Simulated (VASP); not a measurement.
All values below come from PBEsol GGA, VASP's PBE PAW potentials (set 64) (plane waves; VASP 6.6.1).

The input files of a VASP run:

POSCAR:
```
InSb
1
    0.0000000000     3.2400000000     3.2400000000
    3.2400000000     0.0000000000     3.2400000000
    3.2400000000     3.2400000000     0.0000000000
In Sb
1 1
Direct
  0.0000000000   0.0000000000   0.0000000000
  0.2500000000   0.2500000000   0.2500000000
```

INCAR:
```
SYSTEM=InSb
PREC=Accurate; ENCUT=520; LREAL=.FALSE.
LASPH=.TRUE.
EDIFF=1E-6; NELM=100; ALGO=Normal
LMAXMIX=4
ISMEAR=0; SIGMA=0.05
GGA=PS
IBRION=2; NSW=60; ISIF=3
EDIFFG=-0.01
LWAVE=.FALSE.; LCHARG=.FALSE.
```

**KPOINTS**
```
K-points
0
G
6 6 6
0 0 0
```

POTCAR, in this order: In_d Sb (PBE.64 set). Program: vasp_std.

Output

File OSZICAR:
```
       N       E                     dE             d eps       ncg     rms          rms(c)
DAV:   1     0.111423194795E+03    0.11142E+03   -0.81265E+03   416   0.138E+03
DAV:   2    -0.295973666551E+00   -0.11172E+03   -0.10860E+03   431   0.301E+02
DAV:   3    -0.761006672879E+01   -0.73141E+01   -0.71807E+01   546   0.856E+01
DAV:   4    -0.781309869326E+01   -0.20303E+00   -0.20295E+00   486   0.170E+01
DAV:   5    -0.782215399134E+01   -0.90553E-02   -0.90552E-02   616   0.296E+00    0.407E+00
DAV:   6    -0.769791359328E+01    0.12424E+00   -0.20981E-01   562   0.854E+00    0.232E+00
DAV:   7    -0.767375238624E+01    0.24161E-01   -0.79999E-02   550   0.337E+00    0.634E-01
DAV:   8    -0.767297795538E+01    0.77443E-03   -0.82184E-03   555   0.127E+00    0.283E-01
DAV:   9    -0.767337525392E+01   -0.39730E-03   -0.78959E-04   471   0.292E-01    0.746E-02
DAV:  10    -0.767337806295E+01   -0.28090E-05   -0.38455E-05   546   0.521E-02    0.376E-02
DAV:  11    -0.767340086916E+01   -0.22806E-04   -0.39048E-05   461   0.571E-02    0.224E-02
DAV:  12    -0.767340137127E+01   -0.50211E-06   -0.10609E-06   352   0.952E-03
   1 F= -.76734014E+01 E0= -.76732228E+01  d E =-.767340E+01
       N       E                     dE             d eps       ncg     rms          rms(c)
DAV:   1    -0.779890475515E+01   -0.12550E+00   -0.32289E+00   516   0.374E+01    0.209E+00
DAV:   2    -0.769551873728E+01    0.10339E+00   -0.22108E-01   501   0.105E+01    0.799E-01
DAV:   3    -0.767737203650E+01    0.18147E-01   -0.58785E-02   546   0.493E+00    0.353E-01
DAV:   4    -0.767702506528E+01    0.34697E-03   -0.18667E-03   426   0.464E-01    0.232E-01
DAV:   5    -0.767671750916E+01    0.30756E-03   -0.25505E-04   477   0.147E-01    0.113E-01
DAV:   6    -0.767667352407E+01    0.43985E-04   -0.77698E-05   558   0.978E-02    0.170E-02
DAV:   7    -0.767667511416E+01   -0.15901E-05   -0.62812E-06   504   0.472E-02    0.611E-03
DAV:   8    -0.767667562193E+01   -0.50777E-06   -0.19030E-06   248   0.272E-02
   2 F= -.76766756E+01 E0= -.76764971E+01  d E =-.327425E-02
       N       E                     dE             d eps       ncg     rms          rms(c)
DAV:   1    -0.768638554416E+01   -0.97104E-02   -0.23272E-01   521   0.963E+00    0.593E-01
DAV:   2    -0.767848874935E+01    0.78968E-02   -0.17753E-02   501   0.305E+00    0.213E-01
DAV:   3    -0.767722164067E+01    0.12671E-02   -0.39096E-03   546   0.127E+00    0.106E-01
DAV:   4    -0.767719817111E+01    0.23470E-04   -0.12626E-04   426   0.111E-01    0.692E-02
DAV:   5    -0.767718357548E+01    0.14596E-04   -0.20087E-05   490   0.437E-02    0.306E-02
DAV:   6    -0.767718489415E+01   -0.13187E-05   -0.54604E-06   602   0.243E-02    0.530E-03
DAV:   7    -0.767718454299E+01    0.35116E-06   -0.34590E-07   213   0.112E-02
   3 F= -.76771845E+01 E0= -.76770060E+01  d E =-.378317E-02
```

OUTCAR:
```
------------------------ aborting loop because EDIFF is reached ----------------------------------------
  FORCE on cell =-STRESS in cart. coord.  units (eV):
  Direction    XX          YY          ZZ          XY          YZ          ZX
  --------------------------------------------------------------------------------------
  Total       -0.0034164     -0.0034164     -0.0034164     -0.0000000     -0.0000000     -0.0000000
  in kB       -0.0788739     -0.0788739     -0.0788739     -0.0000000     -0.0000000     -0.0000000
  external PRESSURE =      -0.0788739 kB  Pullay stress =       0.0000000 kB
  volume of cell :       69.40
      direct lattice vectors                 reciprocal lattice vectors
    -0.000000000  3.261669065  3.261669065    -0.153295748  0.153295748  0.153295748
     3.261669065  0.000000000  3.261669065     0.153295748 -0.153295748  0.153295748
     3.261669065  3.261669065 -0.000000000     0.153295748  0.153295748 -0.153295748
  FREE ENERGIE OF THE ION-ELECTRON SYSTEM (eV)
  ---------------------------------------------------
  free  energy   TOTEN  =        -7.6771845430 eV

  energy  without entropy=       -7.6768274543  energy(sigma->0) =       -7.67700600

 reached required accuracy - stopping structural energy minimisation
```
(Selected blocks of OUTCAR.)

**CONTCAR**
```
InSb
   1.00000000000000
    -0.0000000000000000    3.2616690653722715    3.2616690653722715
     3.2616690653722715    0.0000000000000000    3.2616690653722715
     3.2616690653722715    3.2616690653722715   -0.0000000000000000
  In              Sb
     1     1
Direct
     0.0000000000000000    0.0000000000000000    0.0000000000000000
     0.2500000000000000    0.2500000000000000    0.2500000000000000
```

**OUTCAR**
```
 val. band max:        4.7564863330   @ k =   0.0000   0.0000   0.0000

 cond. band min:       5.1898629752   @ k =   0.5000   0.0000   0.0000


 Fermi energy:         4.7717147941

 k-point     1 :       0.0000    0.0000    0.0000
  band No.  band energies     occupation
      1      -9.7483      2.00000
      2      -9.7483      2.00000
      3      -9.7483      2.00000
      4      -9.6676      2.00000
      5      -9.6676      2.00000
      6      -5.8641      2.00000
      7       4.3777      2.00000
      8       4.7565      1.33333
      9       4.7565      1.33333
     10       4.7565      1.33333
     11       7.6847      0.00000
     12       7.6847      0.00000
     13       7.6847      0.00000

 k-point     2 :       0.1667    0.0000    0.0000
  band No.  band energies     occupation
      1      -9.7597      2.00000
      2      -9.7432      2.00000
      3      -9.7432      2.00000
      4      -9.6679      2.00000
      5      -9.6679      2.00000
      6      -5.6215      2.00000
      7       2.2603      2.00000
      8       4.4293      2.00000
      9       4.4293      2.00000
     10       5.6326      0.00000
     11       8.1297      0.00000
     12       8.1297      0.00000
     13       8.3767      0.00000

 k-point     3 :       0.3333    0.0000    0.0000
  band No.  band energies     occupation
      1      -9.7822      2.00000
      2      -9.7342      2.00000
      3      -9.7342      2.00000
      4      -9.6672      2.00000
      5      -9.6672      2.00000
      6      -4.9957      2.00000
      7       0.1643      2.00000
      8       3.9595      2.00000
      9       3.9595      2.00000
     10       5.3510      0.00000
     11       8.5275      0.00000
     12       8.5275      0.00000
     13      10.4112      0.00000

 k-point     4 :       0.5000    0.0000    0.0000
  band No.  band energies     occupation
      1      -9.7932      2.00000
      2      -9.7305      2.00000
      3      -9.7305      2.00000
...
```

Energy and stress use the plane-wave basis of the starting cell. Unless said otherwise, spin-orbit coupling is left out, though it shifts the bands of the heavy elements here.

The compound is InSb in the zinc blende structure. This run relaxes it. The band edges printed in OUTCAR don't bound a gap: the threefold level at Γ (4.7565 eV) is only partly filled, so PBEsol gives a zero-gap semimetal here, whereas real InSb is a semiconductor with a small direct gap. Symmetry was kept, so distortions that lower it aren't found.
